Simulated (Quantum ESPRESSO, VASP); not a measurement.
# One structure in several programs: PrS (Fm-3m, 2 atoms in the cell)

Self-consistent single point.

```
CELL_PARAMETERS angstrom
     -2.90359     0.00000     2.90359
      0.00000     2.90359     2.90359
     -2.90359     2.90359     0.00000
ATOMIC_POSITIONS crystal
  Pr 0.00000 0.00000 0.00000
  S  0.50000 0.50000 0.50000
```
Moments meant for the start (each program seeds them in its own way; μB, in the order of the atoms Pr S): 2.0 0.0.

Shared settings, as Quantum ESPRESSO writes them: occupations = smearing; smearing = gaussian; degauss = 0.0099958 Ry; nspin = 2; K_POINTS = automatic 3 3 3 0 0 0. Potentials and cutoffs stand in the table.

| code | model | size of the net moment (μB/atom) | cutoff |
|---|---|---|---|
| Quantum ESPRESSO | PBEsol, SSSP 1.1.2 efficiency (PBE) pseudopotentials | 1.28 | 50 Ry |
| VASP | PBEsol, VASP's PBE PAW potentials (set 64) | 1.28 | 300 eV |

On Quantum ESPRESSO's run: spin-orbit coupling is off. With one magnetic atom in the cell only a parallel order is possible. With U or open f shells several self-consistent states can exist. The f electrons are in the valence without U or exact exchange, which can misplace them near the Fermi level. Spin-orbit terms, which matter for f shells, are left out.

The spread over the programs that give each value: size of the net moment within 0.00 μB/atom.

On the base mesh (13 13 13 0 0 0) Quantum ESPRESSO gave a pressure of -5.71 GPa, against -4.97 GPa on the 3 3 3 mesh, and a net moment of 2.46 μB per cell, against 2.56 μB.

The values differ from the base mesh's, so the mesh still matters here: the table compares the programs at equal settings.

The starting cell comes from a database of computed structures (which also holds hypothetical and non-ambient phases and stackings), without a prior relaxation at this level.

Left out of this page: unnamed code (with a known weakness of the program); Elk and FLEUR (not drawn, or without a comparable value).
